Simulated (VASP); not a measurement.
# From one sheet to two: GeS monolayer

Aim: relax GeS monolayer, place its levels against the vacuum, then find how two sheets stack and bind.

Program: VASP 6.6.1. Level of theory: optB86b-vdW; plane waves and PAW (Ge, S), in the first sound run; inputs show where later runs differ. Results are calculated unless marked as measured.

Report form: the programs' logs are mostly left out.

**1. The structure**

The cell holds 4 atoms: 2 Ge and 2 S. Cell: a = 4.470 Å, b = 3.670 Å, c = 22.000 Å, α = 90.0°, β = 90.0°, γ = 90.0°. Vacuum lies along c.

**2. Relaxing the monolayer**

The sheet's cell relaxes in its plane with the atoms, while the vacuum is kept.

Contents of INCAR:

```
SYSTEM = GeS
PREC = Normal
ENCUT = 350
EDIFF = 1E-06
NELM = 120
ISMEAR = 0
SIGMA = 0.03
LREAL = .FALSE.
ALGO = Normal
GGA = MK
AGGAC = 0
LUSE_VDW = .TRUE.
PARAM1 = 0.1234
PARAM2 = 1
LASPH = .TRUE.
NBANDS = 16
LORBIT = 11
LWAVE = .FALSE.
LCHARG = .FALSE.
KPAR = 4
IBRION = 2
NSW = 50
ISIF = 3
EDIFFG = -0.015
POTIM = 0.4
IDIPOL = 3
LDIPOL = .TRUE.
DIPOL = 0.5 0.5 0.5
LATTICE_CONSTRAINTS = .TRUE. .TRUE. .FALSE.
```

Contents of POSCAR:

```
GeS
1.0
    4.4700000000      0.0000000000      0.0000000000
    0.0000000000      3.6700000000      0.0000000000
    0.0000000000      0.0000000000     22.0000000000
Ge S
2 2
Direct
    0.1200000000      0.0000000000      0.5590909091
    0.6200000000      0.5000000000      0.4409090909
    0.5000000000      0.5000000000      0.5500000000
    0.0000000000      0.0000000000      0.4500000000
```

Contents of KPOINTS:

```
Automatic mesh
0
Gamma
7 8 1
0 0 0
```

PAW data sets: Ge and S (PBE family, release 64).

On the command line:

```bash
$ mpirun -np 4 vasp_std
```

Wall time 5.6 min (4 MPI ranks of AMD EPYC 9R45, shared host); peak memory 1.7 GiB; 22 min of CPU time.

The gap is read on the k-mesh alone, so it is an upper bound where the band edges lie off the mesh. The PAW data sets were made with PBE, which is usual practice but a small mismatch for other functionals. The data set Ge keeps the semicore shell frozen, which is cheaper and a little less accurate. The run keeps the 4 symmetry operations of its start, so it cannot find a distortion of lower symmetry.

Relaxation path:

```tsv
step	energy less that of the first step (eV)	largest force (eV/Å)	pressure (GPa)	volume (Å³)
1	0.0000	0.2768	-0.49	360.91
2	-0.0211	0.0999	-0.06	352.74
3	-0.0212	0.1016	-0.03	352.22
4	-0.0227	0.0748	-0.02	352.22
5	-0.0250	0.0546	0.01	352.21
6	-0.0251	0.0688	0.02	352.20
7	-0.0265	0.0540	0.01	351.46
8	-0.0289	0.0320	-0.01	349.17
9	-0.0292	0.0356	-0.01	348.10
10	-0.0296	0.0253	-0.02	347.35
11	-0.0296	0.0292	-0.02	347.04
12	-0.0298	0.0289	0.05	345.30
13	-0.0298	0.0237	0.02	345.95
14	-0.0301	0.0206	0.02	345.86
15	-0.0306	0.0120	0.01	345.58
```

```tsv
cell as run	before	after	change
a (Å)	4.470	4.210	-5.8 %
b (Å)	3.670	3.731	+1.7 %
```

The atoms that moved most (Å, along periodic axes as changes of fractional coordinates times the final cell, across vacuum about the mean position):

```tsv
atom	dx	dy	dz	length
Ge2	-0.032	0.000	0.015	0.035
Ge1	-0.032	0.000	-0.015	0.035
S3	0.032	0.000	-0.007	0.033
S4	0.032	0.000	0.007	0.033
```

The relaxed structure:

```
Ge S
1.0
     4.20988    0.00000    0.00000
     0.00000    3.73126    0.00000
     0.00000    0.00000   22.00000
Ge S
2 2
Cartesian
  0.4733 0.0000 12.2850
  2.5782 1.8656 9.7150
  2.1368 1.8656 12.0927
  0.0319 0.0000 9.9073
```

Numbers from this step:

- electronic cycles: 115
- electrons: 20
- free energy (TOTEN): -12.66 eV
- Fermi energy: -2.702 eV
- metallic: no
- dipole moment: 0, 0, 0 e·Å
- gap on the k-mesh: 1.589 eV
- least direct gap on the k-mesh: 1.684 eV

The run ended after 15 ionic steps, 0.031 eV below its first step, once forces and stress met EDIFFG = -0.015.

**3. A second relaxation**

The plane waves were chosen for the start cell, so the relaxation is repeated from its end.

INCAR: that of step 2 with these lines changed.

```diff
@@ -21,3 +21,3 @@
 IBRION = 2
-NSW = 50
+NSW = 30
 ISIF = 3
```

Contents of POSCAR:

```
GeS
1.0
    4.2098792637      0.0000000000      0.0000000000
    0.0000000000      3.7312566878      0.0000000000
    0.0000000000      0.0000000000     22.0000000000
Ge S
2 2
Direct
    0.1124215702      0.0000000000      0.5584081553
    0.6124215702      0.5000000000      0.4415918447
    0.5075784298      0.5000000000      0.5496659840
    0.0075784298      0.0000000000      0.4503340160
```

KPOINTS is that of step 2.

On the command line:

```bash
$ mpirun -np 4 vasp_std
```

Elapsed: 46 s, on 4 MPI ranks; peak memory 1.7 GiB; 3 min of CPU time.

Little changed from the start: no atom moved by 0.005 Å and no cell edge by 0.1 %.

This step gave:

```
electronic cycles : 20
```

The start already met the threshold, so nothing moved.

**4. Vacuum level and density of states**

A static run writes the electrostatic potential without exchange and correlation (LVHAR), which is flat in the vacuum and gives the level to count from. The dipole correction cancels the field that unlike faces would set up across the vacuum.

Contents of INCAR:

```
SYSTEM = GeS
PREC = Normal
ENCUT = 350
EDIFF = 1E-06
NELM = 120
ISMEAR = 0
SIGMA = 0.03
LREAL = .FALSE.
ALGO = Fast
GGA = MK
AGGAC = 0
LUSE_VDW = .TRUE.
PARAM1 = 0.1234
PARAM2 = 1
LASPH = .TRUE.
NBANDS = 16
LORBIT = 11
LWAVE = .FALSE.
LCHARG = .TRUE.
IDIPOL = 3
LDIPOL = .TRUE.
DIPOL = 0.5 0.5 0.5
LVHAR = .TRUE.
LVACPOTAV = .TRUE.
NEDOS = 1500
LELF = .TRUE.
```

POSCAR is that of step 3.

KPOINTS is that of step 3.

Contents of KPOINTS_OPT:

```
Line mode
14
Line-mode
Reciprocal
  0.00000000   0.00000000   0.00000000 GAMMA
 -0.50000000   0.00000000   0.00000000 X

 -0.50000000   0.00000000   0.00000000 X
 -0.50000000  -0.50000000   0.00000000 S

 -0.50000000  -0.50000000   0.00000000 S
  0.00000000  -0.50000000   0.00000000 Y

  0.00000000  -0.50000000   0.00000000 Y
  0.00000000   0.00000000   0.00000000 GAMMA

  0.00000000   0.00000000   0.00000000 GAMMA
 -0.50000000  -0.50000000   0.00000000 S
```

On the command line:

```bash
$ mpirun -np 4 vasp_std
```

Run time: 29 s. Hardware: 4 MPI ranks; peak memory 1 GiB.

Numbers from this step:

- Fermi energy: -2.716 eV
- least gap on mesh and path: 1.510 eV
- least direct gap on mesh and path: 1.684 eV
- vacuum levels: 2.158, 2.158 eV
- ionisation potentials of the upper and lower face: 4.934, 4.934 eV
- electron affinities of the upper and lower face: 3.424, 3.424 eV

The electronic bands at the labelled points (eV, zero at the valence-band top; v1 is the highest filled band, c1 the lowest empty one):

```tsv
point	v4	v3	v2	v1	c1	c2	c3	c4
Γ	-3.17	-1.77	-1.71	-0.17	1.51	3.00	3.61	3.84
0.46 of the way	-2.76	-1.68	-0.72	-0.67	1.97	2.56	3.28	3.54
X	-2.07	-2.07	-0.41	-0.41	2.17	2.17	3.19	3.19
0.54 of the way	-2.65	-2.65	-1.29	-1.29	3.21	3.21	4.18	4.18
S	-3.69	-3.69	-1.53	-1.53	3.54	3.54	4.97	4.97
0.46 of the way	-2.94	-2.94	-1.41	-1.41	2.94	2.94	3.92	3.92
Y	-2.20	-2.20	-0.96	-0.96	1.87	1.87	2.55	2.55
0.46 of the way	-2.86	-1.93	-0.95	-0.63	2.10	2.10	3.11	3.57
Γ	-3.17	-1.77	-1.71	-0.17	1.51	3.00	3.61	3.84
0.46 of the way	-2.74	-1.86	-1.13	-0.51	2.23	2.68	2.83	4.36
S	-3.69	-3.69	-1.53	-1.53	3.54	3.54	4.97	4.97
```

Of the projections kept (Ge, S), the largest for each band there; the rest of the weight can lie on other orbitals:

```tsv
point	v4	v3	v2	v1	c1	c2	c3	c4
Γ	S 0.73	S 0.77	S 0.81	S 0.73	Ge 0.91	Ge 0.75	Ge 0.71	Ge 0.73
X	S 0.81	S 0.81	S 0.55	S 0.55	Ge 0.64	Ge 0.64	Ge 0.84	Ge 0.84
S	S 0.68	S 0.68	S 0.61	S 0.61	Ge 0.74	Ge 0.74	S 0.52	S 0.52
Y	S 0.85	S 0.85	Ge 0.59	Ge 0.59	Ge 0.62	Ge 0.62	Ge 0.80	Ge 0.80
Γ	S 0.73	S 0.77	S 0.81	S 0.73	Ge 0.91	Ge 0.75	Ge 0.71	Ge 0.73
S	S 0.68	S 0.68	S 0.61	S 0.61	Ge 0.74	Ge 0.74	S 0.52	S 0.52
```

Zero at the Fermi level. The planar average of the electrostatic potential by height:

height (Å), planar average of the electrostatic potential (eV) and a bar from the least value:
```
      0.0        4.9 ##############################
      0.5        4.9 ##############################
      1.0        4.9 ##############################
      1.5        4.9 ##############################
      2.0        4.9 ##############################
      2.5        4.9 ##############################
      3.0        4.9 ##############################
      3.5        4.9 ##############################
      4.0        4.9 ##############################
      4.5        4.9 ##############################
      5.0        4.9 ##############################
      5.5        4.9 ##############################
      6.0        4.9 ##############################
      6.5        4.9 ##############################
      7.0        4.9 ##############################
      7.5        4.8 ##############################
      8.0        4.6 #############################
      8.5        3.7 ############################
      9.0       -0.5 #####################
      9.5       -8.8 ######
     10.0      -12.2 
     10.5       -3.4 ###############
     11.0        1.7 #########################
     11.5       -3.4 ###############
     12.0      -12.2 
     12.5       -8.8 ######
     13.0       -0.5 #####################
     13.5        3.7 ############################
     14.0        4.6 #############################
     14.5        4.8 ##############################
     15.0        4.9 ##############################
     15.5        4.9 ##############################
     16.0        4.9 ##############################
     16.5        4.9 ##############################
     17.0        4.9 ##############################
     17.5        4.9 ##############################
     18.0        4.9 ##############################
     18.5        4.9 ##############################
     19.0        4.9 ##############################
     19.5        4.9 ##############################
     20.0        4.9 ##############################
     20.5        4.9 ##############################
     21.0        4.9 ##############################
     21.5        4.9 ##############################
```

Density of states in the PAW spheres, an atom over height of the layer and energy from the Fermi level.

Values in states/eV, 22 rows by 4 columns, each cell a mean:
```
0.00 0.00 0.00 0.00
0.02 0.04 0.04 0.02
0.25 0.43 0.43 0.25
0.36 0.48 0.48 0.36
0.27 0.34 0.34 0.27
0.29 0.43 0.43 0.29
0.15 0.50 0.50 0.15
0.24 0.81 0.81 0.24
0.15 0.39 0.39 0.15
0.20 0.47 0.47 0.20
0.33 0.69 0.69 0.33
0.22 0.41 0.41 0.22
0.13 0.22 0.22 0.13
0.14 0.23 0.23 0.14
0.05 0.06 0.06 0.05
0.05 0.04 0.04 0.05
0.08 0.07 0.07 0.08
0.10 0.07 0.07 0.10
0.14 0.09 0.09 0.14
0.08 0.05 0.05 0.08
0.53 0.24 0.24 0.53
0.65 0.20 0.20 0.65
```
Columns: height of the layer (Å) from 9.7 to 12.3 (not evenly spaced); rows upwards: energy from the Fermi level (eV) from -7.9 to 0.5.

ELF in the ca plane at fractional y = 0.000, with atoms of Ge and S within 0.2 Å of it. It is the smooth field of the valence electrons, not physical close to the nuclei.

Values, 6 rows by 16 columns, each cell a mean:
```
0.00 0.00 0.00 0.00 0.00 0.01 0.22 0.74 0.71 0.58 0.75 0.89 0.55 0.08 0.01 0.00
0.00 0.00 0.00 0.00 0.00 0.00 0.04 0.33 0.57 0.19 0.14 0.19 0.05 0.00 0.00 0.00
0.00 0.00 0.00 0.00 0.00 0.00 0.01 0.05 0.09 0.04 0.06 0.03 0.00 0.00 0.00 0.00
0.00 0.00 0.00 0.00 0.00 0.00 0.01 0.14 0.22 0.12 0.32 0.28 0.07 0.01 0.00 0.00
0.00 0.00 0.00 0.00 0.00 0.01 0.18 0.73 0.80 0.53 0.71 0.86 0.52 0.07 0.02 0.00
0.00 0.00 0.00 0.00 0.00 0.02 0.39 0.85 0.64 0.78 0.85 0.97 0.81 0.29 0.01 0.00
```
Columns run along c (16.0 Å, from fractional 0.08 to 0.81 of the cell), rows up along a (4.2 Å). Atoms in or near the plane, at fractional coordinates: Ge at (0.56, 0.11), S at (0.45, 0.01).

Valence density in the ca plane at fractional y = 0.000, with atoms of Ge and S within 0.2 Å of it. It is the smooth field of the valence electrons, not physical close to the nuclei.

Ten steps, logarithmic in the rise over the least value, from '0' (0.0 e/Å³) to '9' (1.1 e/Å³), each cell a mean:
```
00000000000000000247998998777776531000000000
00000000000000000136799986556665321000000000
00000000000000000124677765444443210000000000
00000000000000000123455543333332100000000000
00000000000000000012334333334332100000000000
00000000000000000012333333344443210000000000
00000000000000000012344444456654310000000000
00000000000000000124566655567776421000000000
00000000000000000135789887776677531000000000
00000000000000000246999998773477632000000000
00000000000000001247992998776677532000000000
```
Columns run along c (16.0 Å, from fractional 0.08 to 0.81 of the cell), rows up along a (4.2 Å). Atoms in or near the plane, at fractional coordinates: Ge at (0.56, 0.11), S at (0.45, 0.01).

The map of layer states is cut here 0.5 eV above the Fermi level, so it leaves out the states above that.

The vacuum level lies 4.93 eV above the highest filled level at the upper face; both faces agree, as the slab has next to no dipole.

The program found no field-free point at its default tolerance, but its printed level agrees with the flat part of the planar average.

**5. The slab in a field, field -0.1**

A field across the slab, with the atoms held, gives the electronic response: the dipole changes linearly with the field, and the energy has a linear term from the slab's own dipole and a quadratic one from its polarisability.

INCAR: that of step 4 with these lines changed.

```diff
@@ -18,3 +18,4 @@
 LWAVE = .FALSE.
-LCHARG = .TRUE.
+LCHARG = .FALSE.
+KPAR = 4
 IDIPOL = 3
@@ -22,5 +23,2 @@
 DIPOL = 0.5 0.5 0.5
-LVHAR = .TRUE.
-LVACPOTAV = .TRUE.
-NEDOS = 1500
-LELF = .TRUE.
+EFIELD = -0.1
```

POSCAR is that of step 4.

KPOINTS is that of step 4.

On the command line:

```bash
$ mpirun -np 4 vasp_std
```

It took 48 s on 4 MPI ranks; peak memory 1.7 GiB.

Numbers from this step:

```
electronic cycles              : 21
Fermi energy                   : -2.698 eV
dipole moment                  : 0, 0, -0.04276 e·Å
gap on the k-mesh              : 1.586 eV
least direct gap on the k-mesh : 1.682 eV
```

VASP counts the dipole in electrons times Å, so a positive number points the physical dipole along −c. A positive EFIELD is likewise a physical field along −c.

Energy at zero smearing: -12.66105 eV.

**6. The slab in a field, field 0.1**

INCAR: that of step 5 with these lines changed.

```diff
@@ -23,2 +23,2 @@
 DIPOL = 0.5 0.5 0.5
-EFIELD = -0.1
+EFIELD = 0.1
```

POSCAR is that of step 5.

KPOINTS is that of step 5.

On the command line:

```bash
$ mpirun -np 4 vasp_std
```

Wall time 47 s (4 MPI ranks); peak memory 1.7 GiB.

Numbers from this step:

```yaml
dipole_moment: 0, 0, 0.04276 e·Å
```

Energy at zero smearing: -12.66105 eV.

**7. With spin-orbit coupling**

This step: optB86b-vdW, spin-orbit coupling; plane waves and PAW (Ge, S) (VASP 6.6.1).

For heavy elements spin-orbit coupling shifts the highest filled levels.

INCAR: that of step 6 with these lines changed.

```diff
@@ -15,4 +15,7 @@
 LASPH = .TRUE.
-NBANDS = 16
-LORBIT = 11
+LNONCOLLINEAR = .TRUE.
+MAGMOM = 0 0 0 0 0 0 0 0 0 0 0 0
+NBANDS = 32
+GGA_COMPAT = .FALSE.
+LSORBIT = .TRUE.
 LWAVE = .FALSE.
@@ -23,2 +26 @@
 DIPOL = 0.5 0.5 0.5
-EFIELD = 0.1
```

POSCAR is that of step 6.

KPOINTS is that of step 6.

KPOINTS_OPT is that of step 4.

On the command line:

```bash
$ mpirun -np 4 vasp_ncl
```

It took 2.7 min on 4 MPI ranks; peak memory 3.5 GiB; 11 min of CPU time.

This step gave:

| Property | Result |
| --- | --- |
| electronic cycles | 20 |
| free energy (TOTEN) | -12.67 eV |
| Fermi energy | -2.694 eV |
| least gap on mesh and path | 1.507 eV |
| least direct gap on mesh and path | 1.679 eV |
| dipole moment | 0, 0, 0 e·Å |

On-site spin-orbit energy by atom:

```tsv
atom	on-site spin-orbit energy (eV)
Ge1	-0.0086
Ge2	-0.0086
S3	-0.0020
S4	-0.0020
```

The electronic bands at the labelled points (eV, zero at the valence-band top; v1 is the highest filled band, c1 the lowest empty one):

```tsv
point	v4	v3	v2	v1	c1	c2	c3	c4
Γ	-1.69	-1.69	-0.17	-0.17	1.51	1.51	3.00	3.00
0.46 of the way	-0.73	-0.73	-0.65	-0.65	1.96	1.96	2.55	2.55
X	-0.41	-0.41	-0.41	-0.41	2.16	2.16	2.16	2.16
0.54 of the way	-1.32	-1.32	-1.27	-1.27	3.17	3.17	3.25	3.25
S	-1.55	-1.55	-1.52	-1.52	3.52	3.52	3.56	3.56
0.46 of the way	-1.44	-1.43	-1.40	-1.39	2.89	2.93	2.96	2.98
Y	-0.98	-0.98	-0.95	-0.95	1.85	1.85	1.89	1.89
0.46 of the way	-0.98	-0.93	-0.63	-0.62	2.02	2.08	2.14	2.15
Γ	-1.69	-1.69	-0.17	-0.17	1.51	1.51	3.00	3.00
0.46 of the way	-1.14	-1.13	-0.51	-0.50	2.22	2.23	2.66	2.68
S	-1.55	-1.55	-1.52	-1.52	3.52	3.52	3.56	3.56
```

On this path the gap is indirect, 1.51 eV, with the valence top between Γ and X and the conduction bottom at Γ. The least direct gap is 1.68 eV.

**8. A rigid stacking**

This step: optB86b-vdW; plane waves and PAW (Ge, S) (VASP 6.6.1).

System of this step: bilayer of GeS monolayer. The cell holds 8 atoms: 4 Ge and 4 S. Its edges and angles: a = 4.210 Å, b = 3.731 Å, c = 25.240 Å, α = 90.0°, β = 90.0°, γ = 90.0°. upper sheet same orientation, shifted by (0.00, 0.00). Vacuum lies along c.

Two rigid sheets are set at a typed distance in several high-symmetry stackings, to find where to start. The upper sheet is shifted or turned in the plane and never flipped over.

Contents of INCAR:

```
SYSTEM = GeS
PREC = Normal
ENCUT = 350
EDIFF = 1E-05
NELM = 120
ISMEAR = 0
SIGMA = 0.03
LREAL = .FALSE.
ALGO = Fast
GGA = MK
AGGAC = 0
LUSE_VDW = .TRUE.
PARAM1 = 0.1234
PARAM2 = 1
LASPH = .TRUE.
NBANDS = 28
LORBIT = 11
LWAVE = .FALSE.
LCHARG = .FALSE.
KPAR = 4
IDIPOL = 3
LDIPOL = .TRUE.
DIPOL = 0.5 0.5 0.5
```

Contents of POSCAR:

```
GeS
1.0
    4.2098792637      0.0000000000      0.0000000000
    0.0000000000      3.7312566878      0.0000000000
    0.0000000000      0.0000000000     25.2399176664
Ge S
4 4
Direct
    0.1124215700      0.0000000000      0.4385893400
    0.6124215700      0.5000000000      0.3367681300
    0.1124215700      0.0000000000      0.6632318700
    0.6124215700      0.5000000000      0.5614106600
    0.5075784300      0.5000000000      0.4309693600
    0.0075784300      0.0000000000      0.3443881200
    0.5075784300      0.5000000000      0.6556118800
    0.0075784300      0.0000000000      0.5690306400
```

KPOINTS is that of step 7.

On the command line:

```bash
$ mpirun -np 4 vasp_std
```

Run time: 44 s. Hardware: 4 MPI ranks; peak memory 1.9 GiB.

This step gave:

- electronic cycles: 16
- electrons: 40
- free energy (TOTEN): -25.74 eV
- Fermi energy: -0.9474 eV
- gap on the k-mesh: 1.185 eV
- least direct gap on the k-mesh: 1.185 eV

Force by atom:

```tsv
atom	x (eV/Å)	y (eV/Å)	z (eV/Å)	size
Ge1	-0.101	0.000	0.086	0.132
Ge2	0.053	0.000	-0.091	0.105
Ge3	0.053	0.000	0.091	0.105
Ge4	-0.101	0.000	-0.086	0.132
S5	0.085	0.000	0.144	0.168
S6	-0.037	0.000	-0.182	0.186
S7	-0.037	0.000	0.182	0.186
S8	0.085	0.000	-0.144	0.168
```

Energy at zero smearing: -25.73565 eV.

**9. A rigid stacking**

INCAR is that of step 8.

Contents of POSCAR:

```
GeS
1.0
    4.2098792637      0.0000000000      0.0000000000
    0.0000000000      3.7312566878      0.0000000000
    0.0000000000      0.0000000000     25.2399176664
Ge S
4 4
Direct
    0.1124215700      0.0000000000      0.4385893400
    0.6124215700      0.5000000000      0.3367681300
    0.6124215700      0.0000000000      0.6632318700
    0.1124215700      0.5000000000      0.5614106600
    0.5075784300      0.5000000000      0.4309693600
    0.0075784300      0.0000000000      0.3443881200
    0.0075784300      0.5000000000      0.6556118800
    0.5075784300      0.0000000000      0.5690306400
```

KPOINTS is that of step 8.

On the command line:

```bash
$ mpirun -np 4 vasp_std
```

It took 56 s on 4 MPI ranks; peak memory 1.9 GiB.

Energy at zero smearing: -25.80658 eV.

**10. A rigid stacking**

INCAR is that of step 9.

Contents of POSCAR:

```
GeS
1.0
    4.2098792637      0.0000000000      0.0000000000
    0.0000000000      3.7312566878      0.0000000000
    0.0000000000      0.0000000000     25.2399176664
Ge S
4 4
Direct
    0.1124215700      0.0000000000      0.4385893400
    0.6124215700      0.5000000000      0.3367681300
    0.1124215700      0.5000000000      0.6632318700
    0.6124215700      0.0000000000      0.5614106600
    0.5075784300      0.5000000000      0.4309693600
    0.0075784300      0.0000000000      0.3443881200
    0.5075784300      0.0000000000      0.6556118800
    0.0075784300      0.5000000000      0.5690306400
```

KPOINTS is that of step 9.

On the command line:

```bash
$ mpirun -np 4 vasp_std
```

Run time: 57 s. Hardware: 4 MPI ranks; peak memory 1.9 GiB; 3.7 min of CPU time.

Energy at zero smearing: -25.83073 eV.

**11. A rigid stacking**

INCAR is that of step 10.

Contents of POSCAR:

```
GeS
1.0
    4.2098792637      0.0000000000      0.0000000000
    0.0000000000      3.7312566878      0.0000000000
    0.0000000000      0.0000000000     25.2399176664
Ge S
4 4
Direct
    0.1124215700      0.0000000000      0.4385893400
    0.6124215700      0.5000000000      0.3367681300
    0.6124215700      0.5000000000      0.6632318700
    0.1124215700      0.0000000000      0.5614106600
    0.5075784300      0.5000000000      0.4309693600
    0.0075784300      0.0000000000      0.3443881200
    0.0075784300      0.0000000000      0.6556118800
    0.5075784300      0.5000000000      0.5690306400
```

KPOINTS is that of step 10.

On the command line:

```bash
$ mpirun -np 4 vasp_std
```

It took 56 s on 4 MPI ranks; peak memory 2 GiB.

Energy at zero smearing: -25.64586 eV.

(Part 1 of 2 ends here.)

[Lines on the potential files, build, host, timing and source positions are cut from VASP's logs without a mark.]

[Logs are printed without paths, hosts, clocks, repeated set-up lines and the standing remarks that a program may print on its own settings, such as how far it seeks lower states.]

[Hosts, paths, dates, database ids (printed as entryN), source tags and the programs' standing remarks are cut or masked in the printed files.]

[Runs that stopped without an error message from VASP are left out.]

[In band tables of VASP the shares of atoms and orbitals are scaled to a sum of 1 inside the atoms' spheres.]
